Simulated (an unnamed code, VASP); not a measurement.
## Cross-check of CdPbO2 between VASP and the unnamed code

One calculation is typed for both programs; each brings its own data sets and cutoff. How far apart do they land? The cell is invented: As first built, before any earlier steps moved the atoms (in the runner's words): it takes the EuO structure with some of its atoms replaced by other elements, volume scaled by an estimate. It may not be a known or stable phase. The cell is taken from a series of VASP runs on this material, whose earlier steps may have relaxed, scaled or displaced it; both programs get it as it stands.

Main program and level: unnamed code; plane waves, with VASP 6.6.1 beside it; relaxation of cell and atoms at revPBE and elastic constants at revPBE.

## 1. Set-up

It takes space group P1 (No. 1, triclinic). Conventional cell: a = 3.573 Å, b = 3.583 Å, c = 6.200 Å, α = 73.43°, β = 73.29°, γ = 60.12°. Pb has 6 O at 2.61 to 2.63 Å nearest. Nearest to Cd lie 6 O at 2.43 to 2.48 Å. Nearest to O lie 3 Cd at 2.45 Å and 3 Pb at 2.61 to 2.62 Å. Nearest to O lie 3 Cd at 2.43 to 2.48 Å and 3 Pb at 2.62 to 2.63 Å. As first built, before any earlier steps moved the atoms (in the runner's words): sites of the EuO structure (space group 225) filled with other elements, volume scaled by an estimate. Farther neighbours and most contacts between anions are not listed.

As a file:

```cif
data_structure
_symmetry_space_group_name_H-M 'P1'
_symmetry_Int_Tables_number 1
_cell_length_a 3.5727
_cell_length_b 3.5825
_cell_length_c 6.2003
_cell_angle_alpha 73.432
_cell_angle_beta 73.289
_cell_angle_gamma 60.124
_cell_volume 64.94
loop_
_atom_site_label
_atom_site_type_symbol
_atom_site_symmetry_multiplicity
_atom_site_Wyckoff_symbol
_atom_site_fract_x
_atom_site_fract_y
_atom_site_fract_z
_atom_site_occupancy
Pb1 Pb 1 a 0.50173 0.49941 0.50173 1
Cd1 Cd 1 a 0.00099 0.99585 0.00166 1
O1 O 1 a 0.25825 0.25683 0.22673 1
O2 O 1 a 0.73894 0.74596 0.77770 1
```

## 2. VASP: relaxation of cell and atoms, revPBE

The relaxed volume is the usual yardstick between codes: its relative difference is about their pressure difference at one cell divided by the bulk modulus.

Lines of VASP's logs that name or quote its potential files are left out.

File INCAR:

```
SYSTEM = CdPbO2
PREC = Accurate
ENCUT = 520
EDIFF = 1E-06
NELM = 100
ISMEAR = -1
SIGMA = 0.05
LREAL = .FALSE.
ALGO = Normal
GGA = RE
NBANDS = 25
LORBIT = 11
LWAVE = .FALSE.
LCHARG = .FALSE.
KPAR = 2
IBRION = 2
NSW = 60
ISIF = 3
EDIFFG = -0.01
```

File POSCAR:

```
CdPbO2
1.0
    1.8028732746      1.0399087881      5.8548408103
   -1.7796633387      1.0331908436      5.8489000720
    0.0057871063     -2.0613728058      5.8497912698
Pb Cd O
1 1 2
Direct
    0.5005874725      0.5028723775      0.4982743363
    0.0041547155      0.9984925429      0.9990135346
    0.7431749302      0.7418020698      0.7417481565
    0.2540388818      0.2626000098      0.2610619726
```

File KPOINTS:

```
Automatic mesh
0
Gamma
7 7 7
0 0 0
```

The projector-augmented-wave data sets are Pb_d, Cd and O (PBE family, release 64).

Started as:

```
$ mpirun -np 2 vasp_std
```

Numbers of over 12 decimals in the logs are rounded to 6 here.

What it wrote:

```text
[banner, memory and clock lines left out]
running    2 mpi-ranks, on    1 nodes
 distrk:  each k-point on    1 cores,    2 groups
 distr:  one band on    1 cores,    1 groups

 POSCAR found type information on POSCAR PbCdO
 POSCAR found :  3 types and       4 ions
|                                                                             |
|               ----> ADVICE to this user running VASP <----                  |
|                                                                             |
|     You enforced a specific xc type in the INCAR file but a different       |
|     [... a line on the potential file left out ...]
|     I HOPE YOU KNOW WHAT YOU ARE DOING!                                     |
|                                                                             |

 LDA part: xc-table for (Slater+PW92), standard interpolation
 POSCAR, INCAR and KPOINTS ok, starting setup
 FFT: planning ... GRIDC
 FFT: planning ... GRID_SOFT
 FFT: planning ... GRID
 WAVECAR not read
 entering main loop
       N       E                     dE             d eps       ncg     rms          rms(c)
DAV:   1     0.399584176256E+03    0.39958E+03   -0.20310E+04  8656   0.176E+03
DAV:   2     0.157020251005E+02   -0.38388E+03   -0.36883E+03  9514   0.456E+02
DAV:   3    -0.198039232741E+02   -0.35506E+02   -0.34688E+02 10249   0.145E+02
DAV:   4    -0.208101813668E+02   -0.10063E+01   -0.10031E+01  9719   0.263E+01
DAV:   5    -0.208355968586E+02   -0.25415E-01   -0.25406E-01 10472   0.433E+00    0.127E+01
DAV:   6    -0.169153068073E+02    0.39203E+01   -0.22057E+01 12978   0.488E+01    0.916E+00
DAV:   7    -0.166888338810E+02    0.22647E+00   -0.28191E+00  8836   0.156E+01    0.426E+00
DAV:   8    -0.166775026678E+02    0.11331E-01   -0.57275E-01  9242   0.534E+00    0.130E+00
DAV:   9    -0.166648197638E+02    0.12683E-01   -0.50706E-02 11658   0.206E+00    0.331E-01
DAV:  10    -0.166648986074E+02   -0.78844E-04   -0.76568E-03  8873   0.680E-01    0.111E-01
DAV:  11    -0.166652684258E+02   -0.36982E-03   -0.11538E-03 10155   0.221E-01    0.746E-02
DAV:  12    -0.166652748807E+02   -0.64550E-05   -0.11036E-04 10046   0.849E-02    0.390E-02
DAV:  13    -0.166652595031E+02    0.15378E-04   -0.57058E-05  9782   0.484E-02    0.128E-02
DAV:  14    -0.166652604792E+02   -0.97617E-06   -0.41146E-06  9962   0.161E-02
   1 F= -.16665260E+02 E0= -.16665192E+02  d E =-.166653E+02
[... from here on, the cycles between the ionic steps are left out ...]
   2 F= -.16665383E+02 E0= -.16665315E+02  d E =-.122980E-03
   3 F= -.16665590E+02 E0= -.16665523E+02  d E =-.329724E-03
   4 F= -.16665606E+02 E0= -.16665539E+02  d E =-.345315E-03
   5 F= -.16665686E+02 E0= -.16665619E+02  d E =-.805028E-04
   6 F= -.16665702E+02 E0= -.16665635E+02  d E =-.963303E-04
   7 F= -.16665705E+02 E0= -.16665638E+02  d E =-.987582E-04
   8 F= -.16665728E+02 E0= -.16665661E+02  d E =-.234409E-04
 trial-energy change:   -0.000023  1 .order   -0.000025   -0.000031   -0.000019
 step:   2.0105(harm=  2.0105)  dis= 0.00223  next Energy=   -16.665744 (dE=-0.398E-04)
 bond charge predicted
       N       E                     dE             d eps       ncg     rms          rms(c)
DAV:   1    -0.166657187209E+02    0.95106E-05   -0.32904E-02  8689   0.127E+00    0.442E-02
DAV:   2    -0.166657552642E+02   -0.36543E-04   -0.72163E-04 10066   0.217E-01    0.218E-02
DAV:   3    -0.166657478561E+02    0.74082E-05   -0.23437E-05 12219   0.593E-02    0.131E-02
DAV:   4    -0.166657445002E+02    0.33559E-05   -0.74861E-06 10423   0.312E-02    0.511E-03
DAV:   5    -0.166657440212E+02    0.47896E-06   -0.18539E-06  4516   0.121E-02
   9 F= -.16665744E+02 E0= -.16665676E+02  d E =-.394684E-04
 curvature:  -1.79 expect dE=-0.160E-04 dE for cont linesearch -0.485E-06
 trial: gam= 0.03096 g(F)=  0.788E-05 g(S)=  0.104E-05 ort = 0.437E-05 (trialstep = 0.103E+01)
 search vector abs. value=  0.926E-05
 reached required accuracy - stopping structural energy minimisation
```

From OUTCAR (step 2):

```text
ion  position               nearest neighbor table
   1  0.501  0.503  0.498-   3 2.61   4 2.62   4 2.62   3 2.62   3 2.62   4 2.63   2 3.57   2 3.58
                             2 3.58   2 3.59   2 3.59   2 3.59
   2  0.004  0.998  0.999-   4 2.43   4 2.44   3 2.45   3 2.45   3 2.45   4 2.48   1 3.57   1 3.58
                             1 3.58   1 3.59   1 3.59   1 3.59
   3  0.743  0.742  0.742-   2 2.45   2 2.45   2 2.45   1 2.61   1 2.62   1 2.62
   4  0.254  0.263  0.261-   2 2.43   2 2.44   2 2.48   1 2.62   1 2.62   1 2.63

  LATTYP: Found a triclinic cell.
 ALAT       =     3.5825478376
 B/A-ratio  =     0.9972501080
 C/A-ratio  =     1.7344552329
 COS(alpha) =     0.0002745407
 COS(beta)  =     0.2920170429
 COS(gamma) =     0.4981233604

 Subroutine GETGRP returns: Found  1 space group operations
 (whereof  1 operations were pure point group operations)

The static configuration has the point symmetry C_1 .

 Found    172 irreducible k-points:

   k-points           NKPTS =    172   k-points in BZ     NKDIM =    172   number of bands    NBANDS=     25

   dimension x,y,z NGX =    48 NGY =   48 NGZ =   48
   dimension x,y,z NGXF=    96 NGYF=   96 NGZF=   96

   ENCUT  =  520.0 eV  38.22 Ry    6.18 a.u.  11.55 11.53 11.53*2*pi/ulx,y,z

   NELECT =      38.0000    total number of electrons

 k-points in reciprocal lattice and weights: Automatic mesh
   0.00000000  0.00000000  0.00000000       0.003
   0.14285714  0.00000000  0.00000000       0.006
   0.28571429 -0.00000000  0.00000000       0.006
   0.42857143  0.00000000  0.00000000       0.006
  -0.00000000  0.14285714  0.00000000       0.006
   0.14285714  0.14285714  0.00000000       0.006
   0.28571429  0.14285714  0.00000000       0.006
   0.42857143  0.14285714  0.00000000       0.006
  -0.42857143  0.14285714 -0.00000000       0.006
[...]
-0.28571429 -0.14285714  0.42857143       0.006
  -0.14285714 -0.14285714  0.42857143       0.006

 average (electrostatic) potential at core
       1 -92.4824       2 -36.1465       3 -70.1335       4 -70.1347

 E-fermi :   4.5205

 k-point     1 :       0.0000    0.0000    0.0000
  band No.  band energies     occupation
    ...
     15       2.3172      2.00000
     16       2.5262      2.00000
     17       2.5292      2.00000
     18       3.2185      2.00000
     19       3.2262      2.00000
     20       6.1148      0.00000
     21       7.9359      0.00000
     22      11.1931      0.00000
     23      11.2009      0.00000
     24      15.9634      0.00000
    ...

 k-point     2 :       0.1429    0.0000    0.0000
  band No.  band energies     occupation
    ...
     15       2.1848      2.00000
     16       2.4898      2.00000
     17       2.5577      2.00000
     18       3.0744      2.00000
     19       3.2968      2.00000
     20       6.9072      0.00000
     21       7.5116      0.00000
     22      10.2256      0.00000
     23      11.1051      0.00000
     24      14.2142      0.00000
    ...

 k-point     3 :       0.2857   -0.0000    0.0000
  band No.  band energies     occupation
    ...
     15       0.9697      2.00000
     16       2.3609      2.00000
     17       2.4066      2.00000
     18       2.7833      2.00000
     19       3.9742      1.99996
     20       6.7764      0.00000
     21       8.2212      0.00000
     22       9.2093      0.00000
     23      10.7528      0.00000
     24      12.3361      0.00000
    ...

  Total        0.0048381      0.0057414     -0.0036341     -0.0008447      0.0009180      0.0026374
  in kB        0.1193538      0.1416362     -0.0896509     -0.0208371      0.0226462      0.0650633
  external PRESSURE =       0.0571130 kB  Pullay stress =       0.0000000 kB

  energy-cutoff  :      520.00
  volume of cell :       64.95
      direct lattice vectors                 reciprocal lattice vectors
     1.792526156  1.034794074  5.854984980     0.279232271  0.161192612  0.056817856
    -1.787392999  1.032942017  5.853708862    -0.279439782  0.161481743  0.057011720
     0.000962613 -2.065062847  5.853865447     0.000146634 -0.322700863  0.056988378

 POSITION                                       TOTAL-FORCE (eV/Angst)
 -----------------------------------------------------------------------------------
      0.00300      0.00860      8.79280        -0.002201     -0.001902     -0.004225
      1.78899      1.03623      5.86579         0.005804      0.000539      0.004736
      0.00613      0.00296     13.03386        -0.007323     -0.001772     -0.000020
     -0.00326     -0.00121      4.55215         0.003720      0.003134     -0.000492
 -----------------------------------------------------------------------------------
    total drift:                               -0.000510      0.000028     -0.000311

  FREE ENERGIE OF THE ION-ELECTRON SYSTEM (eV)
  ---------------------------------------------------
  free  energy   TOTEN  =       -16.6657440212 eV

  energy  without entropy=      -16.6656088204  energy(sigma->0) =      -16.66567642

 reached required accuracy - stopping structural energy minimisation

 total charge
# of ion       s       p       d       tot
------------------------------------------
    1        1.511   0.449   9.864  11.824
    2        0.324   0.207   9.630  10.160
    3        1.582   3.310   0.000   4.892
    4        1.582   3.310   0.000   4.892
--------------------------------------------------
tot          4.999   7.276  19.494  31.769

[... 3 further parts left out ...]
```

The gap is read on the k-mesh alone, so it is an upper bound where the band edges lie off the mesh. The PAW data sets were made with PBE, which is usual practice but a small mismatch for other functionals.

[end of part 1 of 2]

[Lines on the potential files, build, host, timing and source positions are cut from VASP's logs without a mark.]

[Logs are printed without paths, hosts, clocks, repeated set-up lines and the standing remarks that a program may print on its own settings, such as how far it seeks lower states.]

[Hosts, paths, dates, database ids (printed as entryN), source tags and the programs' standing remarks are cut or masked in the printed files.]
